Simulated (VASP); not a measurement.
From an unnamed-code input to VASP: GaBAs₂ (ordered alloy on zincblende lattice)

Unnamed-code input

```yaml
crystal:
  lattice:
    - [1.8475396856, 1.0666775348, 6.1299097923]
    - [-1.8475396856, 1.0666775348, 6.1299097923]
    - [0.0, -2.1333550696, 6.1299097923]
  atoms:
    - { symbol: B, position: [0.9981151055, -0.0018848945, -0.0018848945] }
    - { symbol: Ga, position: [0.4993012127, 0.4993012127, 0.4993012127] }
    - { symbol: As, position: [0.3668791379, 0.3668791379, 0.3668791379] }
    - { symbol: As, position: [0.8857045439, 0.8857045439, 0.8857045439] }
kpoints:
  mp_grid: { grid: [8, 8, 8] }
  band_path:
    path:
      - [0.0, 0.0, 0.0]
      - [0.5, 0.0, 0.0]
      - [0.5, 0.1868534383, -0.1868534383]
      - [0.8131465617, 0.5, 0.1868534383]
      - [0.5, 0.5, 0.5]
      - [0.3434267192, 0.0, -0.3434267192]
      - [0.6565732808, 0.3434267192, 0.0]
      - [0.5, 0.5, 0.0]
      - [0.6565732808, 0.6565732808, 0.1868534383]
    npoints: 1
hamiltonian:
  xc: lda
scf:
  occupations: { method: fixed }
  n_extra_bands: 5
output:
  forces: true
  stress: true
  eigenvalues: true
```

Task: Which VASP files do the same job?

Result: 

INCAR

```
PREC = Accurate
LCHARG = .TRUE.
ISIF = 2
SIGMA = 0.01
ENCUT = 520
EDIFF = 1E-7
NELM = 120
LWAVE = .FALSE.
ISMEAR = 0
GGA = CA
NBANDS = 21
LASPH = .TRUE.
IBRION = -1
LELF = .TRUE.
NSW = 0
LREAL = .FALSE.
```

KPOINTS

```
KPOINTS created by Atomic Simulation Environment
0
Gamma
8 8 8
0 0 0
```

KPOINTS_OPT

```
special points
9
Reciprocal
0.0000000000 0.0000000000 0.0000000000 1
0.5000000000 0.0000000000 0.0000000000 1
0.5000000000 0.1868534383 -0.1868534383 1
0.8131465617 0.5000000000 0.1868534383 1
0.5000000000 0.5000000000 0.5000000000 1
0.3434267192 0.0000000000 -0.3434267192 1
0.6565732808 0.3434267192 0.0000000000 1
0.5000000000 0.5000000000 0.0000000000 1
0.6565732808 0.6565732808 0.1868534383 1
```

POSCAR

```
B  Ga As
 1.0000000000000000
     1.8475396855605162    1.0666775347803847    6.1299097922885428
    -1.8475396855605162    1.0666775347803847    6.1299097922885428
     0.0000000000000000   -2.1333550696102588    6.1299097922799310
 B   Ga  As
   1   1   2
Cartesian
  1.8475396855605160  1.0666775347804782  6.0952470926130555
  0.0000000000000001 -0.0000000000247101  9.1820141796114054
  0.0000000000000001 -0.0000000000181567  6.7468080593128619
  0.0000000000000001 -0.0000000000438326 16.2878668702509977
```

VASP ran with the recommended LDA PAW datasets (26 valence electrons in the cell). Other inputs would serve too.

|  | unnamed code | VASP |
| --- | --- | --- |
| gap between bands v and c | 0.34 eV | 0.34 eV |
| least direct gap | 0.35 eV | 0.36 eV |
| pressure | -3.3 GPa | -2.9 GPa |
| largest force | 0.09 eV/Å | 0.09 eV/Å |

The two codes use different PAW datasets and cutoffs. VASP's cell holds 26 valence electrons and the unnamed code's 46. LDA means the Perdew–Zunger form with relativistic exchange in VASP and the Perdew–Wang form in the unnamed code. The unnamed code's stress includes a Pulay correction; VASP's doesn't.

Timing: the LDA single point behind this (4 atoms in its input) took 2.9 min of wall time on one MPI rank of Intel Xeon Platinum 8488C. The command was `mpirun -np 1 vasp_std`. The host was shared with other jobs.
